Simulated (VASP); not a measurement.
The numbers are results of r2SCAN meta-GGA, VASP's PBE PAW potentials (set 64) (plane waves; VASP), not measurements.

Input for VASP

### INCAR
```
SYSTEM = CaHI
PREC = Accurate; ENCUT = 400; LREAL = .FALSE.
LASPH = .TRUE.
EDIFF = 1E-6; NELM = 100; ALGO = Normal
LMAXMIX = 4; LMIXTAU = .TRUE.
ISMEAR = 0; SIGMA = 0.05
METAGGA = R2SCAN
IBRION = 2; NSW = 60; ISIF = 3
EDIFFG = -0.02
LWAVE = .FALSE.; LCHARG = .FALSE.
```

KPOINTS:
```
Regular mesh
0
Gamma
 5 5 3
```

### POSCAR
```
CaHI
1
    3.9637970380     0.0000000000     0.0000000000
    0.0000000000     3.9637970380     0.0000000000
    0.0000000000     0.0000000000     9.2212883068
Ca H I
2 2 2
Direct
  0.0000000000   0.5000000000   0.1301022870
  0.5000000000   0.0000000000   0.8698977130
  0.5000000000   0.5000000000   0.0000000000
  0.0000000000   0.0000000000   0.0000000000
  0.0000000000   0.5000000000   0.7007207322
  0.5000000000   0.0000000000   0.2992792678
```

POTCAR, in this order: Ca_sv H I (PBE.64 set). Program: vasp_std.

The run wrote:

OSZICAR:
```
...
DAV:   1    -0.777881864587E+02   -0.64902E-02   -0.19982E-01   564   0.373E+00    0.430E-01
DAV:   2    -0.777832608061E+02    0.49257E-02   -0.13760E-02   746   0.918E-01    0.250E-01
DAV:   3    -0.777819241904E+02    0.13366E-02   -0.74110E-03   776   0.674E-01    0.790E-02
DAV:   4    -0.777823456195E+02   -0.42143E-03   -0.14946E-03   658   0.272E-01    0.643E-02
DAV:   5    -0.777824271705E+02   -0.81551E-04   -0.26828E-04   590   0.125E-01    0.521E-02
DAV:   6    -0.777824488399E+02   -0.21669E-04   -0.20512E-04   936   0.104E-01    0.253E-02
DAV:   7    -0.777824687310E+02   -0.19891E-04   -0.81775E-05   546   0.907E-02    0.146E-02
DAV:   8    -0.777824789350E+02   -0.10204E-04   -0.97724E-06   902   0.213E-02    0.160E-02
DAV:   9    -0.777824654152E+02    0.13520E-04   -0.30394E-06   444   0.181E-02    0.170E-02
DAV:  10    -0.777824448993E+02    0.20516E-04   -0.26608E-05   558   0.530E-02    0.127E-02
DAV:  11    -0.777824560927E+02   -0.11193E-04   -0.63192E-06   468   0.232E-02    0.133E-02
DAV:  12    -0.777824561252E+02   -0.32564E-07   -0.28928E-07   276   0.545E-03
   3 F= -.77782456E+02 E0= -.77782456E+02  d E =-.290803E-01
       N       E                     dE             d eps       ncg     rms          rms(c)
DAV:   1    -0.777825607462E+02   -0.10465E-03   -0.31157E-03   558   0.465E-01    0.594E-02
DAV:   2    -0.777824815467E+02    0.79200E-04   -0.21990E-04   732   0.119E-01    0.345E-02
DAV:   3    -0.777824534945E+02    0.28052E-04   -0.11939E-04   838   0.851E-02    0.108E-02
DAV:   4    -0.777824586830E+02   -0.51885E-05   -0.21846E-05   642   0.341E-02    0.839E-03
DAV:   5    -0.777824582816E+02    0.40137E-06   -0.44084E-06   480   0.156E-02
   4 F= -.77782458E+02 E0= -.77782458E+02  d E =-.290825E-01
       N       E                     dE             d eps       ncg     rms          rms(c)
DAV:   1    -0.777827935036E+02   -0.33482E-03   -0.28324E-02   528   0.122E+00    0.761E-02
DAV:   2    -0.777827486884E+02    0.44815E-04   -0.10569E-03   564   0.262E-01    0.373E-02
DAV:   3    -0.777828058507E+02   -0.57162E-04   -0.75408E-05   646   0.772E-02    0.239E-02
DAV:   4    -0.777828065326E+02   -0.68195E-06   -0.34454E-05   768   0.501E-02    0.709E-03
DAV:   5    -0.777828145184E+02   -0.79857E-05   -0.20870E-05   568   0.426E-02    0.479E-03
DAV:   6    -0.777828183168E+02   -0.37985E-05   -0.96763E-06   540   0.290E-02    0.180E-03
DAV:   7    -0.777828207964E+02   -0.24795E-05   -0.26077E-06   458   0.159E-02    0.898E-04
DAV:   8    -0.777828213203E+02   -0.52386E-06   -0.26574E-07   312   0.474E-03
   5 F= -.77782821E+02 E0= -.77782821E+02  d E =-.363039E-03
       N       E                     dE             d eps       ncg     rms          rms(c)
DAV:   1    -0.777836355700E+02   -0.81477E-03   -0.25439E-01   528   0.366E+00    0.231E-01
DAV:   2    -0.777831693568E+02    0.46621E-03   -0.94556E-03   552   0.787E-01    0.112E-01
DAV:   3    -0.777837290685E+02   -0.55971E-03   -0.69545E-04   622   0.236E-01    0.693E-02
DAV:   4    -0.777837312019E+02   -0.21333E-05   -0.31551E-04   740   0.152E-01    0.208E-02
DAV:   5    -0.777837912347E+02   -0.60033E-04   -0.18313E-04   568   0.126E-01    0.145E-02
DAV:   6    -0.777838158208E+02   -0.24586E-04   -0.83058E-05   528   0.854E-02    0.514E-03
DAV:   7    -0.777838353864E+02   -0.19566E-04   -0.23778E-05   604   0.469E-02    0.314E-03
DAV:   8    -0.777838393603E+02   -0.39739E-05   -0.24489E-06   570   0.118E-02    0.225E-03
DAV:   9    -0.777838399927E+02   -0.63247E-06   -0.18859E-07   306   0.369E-03
   6 F= -.77783840E+02 E0= -.77783840E+02  d E =-.138171E-02
       N       E                     dE             d eps       ncg     rms          rms(c)
DAV:   1    -0.777848519378E+02   -0.10126E-02   -0.10180E+00   528   0.733E+00    0.459E-01
DAV:   2    -0.777825874205E+02    0.22645E-02   -0.38073E-02   552   0.159E+00    0.223E-01
DAV:   3    -0.777850902616E+02   -0.25028E-02   -0.28484E-03   594   0.489E-01    0.138E-01
DAV:   4    -0.777851197331E+02   -0.29472E-04   -0.13342E-03   740   0.312E-01    0.420E-02
DAV:   5    -0.777853305296E+02   -0.21080E-03   -0.71473E-04   568   0.251E-01    0.287E-02
DAV:   6    -0.777854189857E+02   -0.88456E-04   -0.34006E-04   528   0.173E-01    0.102E-02
DAV:   7    -0.777854948146E+02   -0.75829E-04   -0.98141E-05   684   0.943E-02    0.679E-03
DAV:   8    -0.777855081301E+02   -0.13315E-04   -0.95496E-06   698   0.215E-02    0.528E-03
DAV:   9    -0.777855096317E+02   -0.15016E-05   -0.24770E-07   378   0.498E-03    0.381E-03
DAV:  10    -0.777855150386E+02   -0.54069E-05   -0.18680E-06   372   0.147E-02    0.122E-03
DAV:  11    -0.777855151977E+02   -0.15912E-06   -0.87555E-08   300   0.304E-03
   7 F= -.77785515E+02 E0= -.77785515E+02  d E =-.305692E-02
       N       E                     dE             d eps       ncg     rms          rms(c)
DAV:   1    -0.777856772959E+02   -0.16226E-03   -0.40752E+00   528   0.147E+01    0.914E-01
DAV:   2    -0.777729110884E+02    0.12766E-01   -0.15447E-01   552   0.322E+00    0.443E-01
DAV:   3    -0.777855581006E+02   -0.12647E-01   -0.11664E-02   574   0.104E+00    0.270E-01
DAV:   4    -0.777857472568E+02   -0.18916E-03   -0.58337E-03   740   0.656E-01    0.860E-02
DAV:   5    -0.777864149466E+02   -0.66769E-03   -0.29182E-03   552   0.519E-01    0.567E-02
DAV:   6    -0.777868508110E+02   -0.43586E-03   -0.14980E-03   528   0.370E-01    0.220E-02
DAV:   7    -0.777871860481E+02   -0.33524E-03   -0.36355E-04   808   0.176E-01    0.142E-02
DAV:   8    -0.777872099221E+02   -0.23874E-04   -0.30149E-05   712   0.402E-02    0.106E-02
DAV:   9    -0.777872290343E+02   -0.19112E-04   -0.58294E-06   456   0.239E-02    0.594E-03
DAV:  10    -0.777872347636E+02   -0.57293E-05   -0.22303E-06   472   0.164E-02    0.197E-03
DAV:  11    -0.777872351188E+02   -0.35520E-06   -0.13586E-07   300   0.376E-03
   8 F= -.77787235E+02 E0= -.77787235E+02  d E =-.477684E-02
       N       E                     dE             d eps       ncg     rms          rms(c)
DAV:   1    -0.777899012580E+02   -0.26665E-02   -0.22366E-01   528   0.339E+00    0.317E-01
DAV:   2    -0.777883294519E+02    0.15718E-02   -0.73384E-03   702   0.669E-01    0.180E-01
DAV:   3    -0.777881025687E+02    0.22688E-03   -0.11672E-03   594   0.297E-01    0.894E-02
DAV:   4    -0.777878919092E+02    0.21066E-03   -0.73987E-04   902   0.198E-01    0.350E-02
DAV:   5    -0.777879666375E+02   -0.74728E-04   -0.30896E-04   534   0.164E-01    0.205E-02
DAV:   6    -0.777880024586E+02   -0.35821E-04   -0.18996E-04   528   0.126E-01    0.105E-02
DAV:   7    -0.777880409813E+02   -0.38523E-04   -0.43422E-05   564   0.624E-02    0.266E-03
DAV:   8    -0.777880404809E+02    0.50041E-06   -0.30063E-06   612   0.110E-02
   9 F= -.77788040E+02 E0= -.77788040E+02  d E =-.805362E-03
       N       E                     dE             d eps       ncg     rms          rms(c)
DAV:   1    -0.778066188792E+02   -0.18578E-01   -0.20309E+00   528   0.102E+01    0.958E-01
DAV:   2    -0.777919119724E+02    0.14707E-01   -0.66359E-02   672   0.201E+00    0.538E-01
DAV:   3    -0.777900654283E+02    0.18465E-02   -0.10715E-02   594   0.904E-01    0.265E-01
DAV:   4    -0.777881081168E+02    0.19573E-02   -0.65130E-03   878   0.592E-01    0.107E-01
DAV:   5    -0.777887596663E+02   -0.65155E-03   -0.29713E-03   540   0.512E-01    0.604E-02
DAV:   6    -0.777890527860E+02   -0.29312E-03   -0.17840E-03   528   0.387E-01    0.311E-02
DAV:   7    -0.777893944304E+02   -0.34164E-03   -0.37143E-04   552   0.182E-01    0.787E-03
DAV:   8    -0.777893924906E+02    0.19398E-05   -0.31020E-05  1004   0.334E-02    0.749E-03
DAV:   9    -0.777893977339E+02   -0.52433E-05   -0.75257E-06   550   0.251E-02    0.322E-03
DAV:  10    -0.777893996655E+02   -0.19317E-05   -0.27074E-06   448   0.159E-02    0.133E-03
DAV:  11    -0.777894000602E+02   -0.39467E-06   -0.40487E-07   336   0.629E-03
  10 F= -.77789400E+02 E0= -.77789400E+02  d E =-.216494E-02
```

### OUTCAR
```
------------------------ aborting loop because EDIFF is reached ----------------------------------------
  FORCE on cell =-STRESS in cart. coord.  units (eV):
  Direction    XX          YY          ZZ          XY          YZ          ZX
  --------------------------------------------------------------------------------------
  Total        0.0391263      0.0391263     -0.0150874      0.0000000      0.0000000      0.0000000
  in kB        0.4273515      0.4273515     -0.1647896      0.0000000      0.0000000      0.0000000
  external PRESSURE =       0.2299711 kB  Pullay stress =       0.0000000 kB
  volume of cell :      146.69
      direct lattice vectors                 reciprocal lattice vectors
     4.018094026  0.000000000  0.000000000     0.248874216  0.000000000  0.000000000
     0.000000000  4.018094026  0.000000000     0.000000000  0.248874216  0.000000000
    -0.000000000  0.000000000  9.085606896    -0.000000000  0.000000000  0.110064194
 POSITION                                       TOTAL-FORCE (eV/Angst)
 -----------------------------------------------------------------------------------
     -0.00000      2.00905      1.22171         0.000000      0.000000     -0.005159
      2.00905      0.00000      7.86390        -0.000000      0.000000      0.005159
      2.00905      2.00905      9.08561         0.000000     -0.000000      0.000000
     -0.00000      0.00000      9.08561         0.000000      0.000000      0.000000
      4.01809      2.00905      6.27728         0.000000     -0.000000     -0.011281
      2.00905      0.00000      2.80833        -0.000000      0.000000      0.011281
 -----------------------------------------------------------------------------------
    total drift:                                0.000000     -0.000000     -0.000000
  FREE ENERGIE OF THE ION-ELECTRON SYSTEM (eV)
  ---------------------------------------------------
  free  energy   TOTEN  =       -77.7894000602 eV

  energy  without entropy=      -77.7894000602  energy(sigma->0) =      -77.78940006

 reached required accuracy - stopping structural energy minimisation
```
(Selected blocks of OUTCAR.)

### CONTCAR
```
CaHI
   1.00000000000000
     4.0180940261227418    0.0000000000000000    0.0000000000000000
     0.0000000000000000    4.0180940261227418    0.0000000000000000
    -0.0000000000000000    0.0000000000000000    9.0856068961945198
  Ca              H               I
     2     2     2
Direct
     0.0000000000000000    0.5000000000000000    0.1344661943537288
     0.5000000000000000    0.0000000000000000    0.8655338056462712
     0.5000000000000000    0.5000000000000000    1.0000000000000000
     0.0000000000000000    0.0000000000000000    1.0000000000000000
     1.0000000000000000    0.5000000000000000    0.6909036416513262
     0.5000000000000000    0.0000000000000000    0.3090963583486737
```

File OUTCAR:
```
 val. band max:        1.5611234583   @ k =   0.0000   0.0000   0.3333

 cond. band min:       5.7978212059   @ k =   0.0000   0.0000   0.3333


 Fermi energy:         1.8474435278

 k-point     1 :       0.0000    0.0000    0.0000
  band No.  band energies     occupation
      1     -39.3857      2.00000
      2     -39.3686      2.00000
      3     -19.6056      2.00000
      4     -19.5100      2.00000
      5     -19.4873      2.00000
      6     -19.4873      2.00000
      7     -19.4378      2.00000
      8     -19.4378      2.00000
      9     -10.2579      2.00000
     10     -10.0499      2.00000
     11      -2.3753      2.00000
     12       0.3121      2.00000
     13       0.7362      2.00000
     14       0.7810      2.00000
     15       1.1830      2.00000
     16       1.1830      2.00000
     17       1.3693      2.00000
     18       1.3693      2.00000
     19       5.8289      0.00000
     20       6.2580      0.00000
     21       6.8701      0.00000
     22       6.8701      0.00000

 k-point     2 :       0.2000    0.0000    0.0000
  band No.  band energies     occupation
      1     -39.3827      2.00000
      2     -39.3689      2.00000
      3     -19.5989      2.00000
      4     -19.5422      2.00000
      5     -19.4819      2.00000
      6     -19.4803      2.00000
      7     -19.4632      2.00000
      8     -19.4402      2.00000
      9     -10.1253      2.00000
     10      -9.9532      2.00000
     11      -2.0981      2.00000
     12      -0.0851      2.00000
     13       0.0975      2.00000
     14       0.4064      2.00000
     15       0.9801      2.00000
     16       1.1862      2.00000
     17       1.2618      2.00000
     18       1.4057      2.00000
     19       6.0504      0.00000
     20       6.2299      0.00000
     21       6.6244      0.00000
     22       6.8975      0.00000

 k-point     3 :       0.4000    0.0000    0.0000
  band No.  band energies     occupation
      1     -39.3764      2.00000
...
```

The band edges are the extremes over the 5×5×3 mesh only, which leaves out the zone face at k_z = 1/2, so the gap between them is an upper bound on this level's gap. Spin-orbit coupling is left out, though it shifts the bands of the heavy elements here.

The structure comes from a computed database's CaHI entry (P4/nmm); how it stands against other phases isn't given here. This run relaxes it. Symmetry was kept, so distortions that lower it aren't found. The start is the result of an earlier pass.
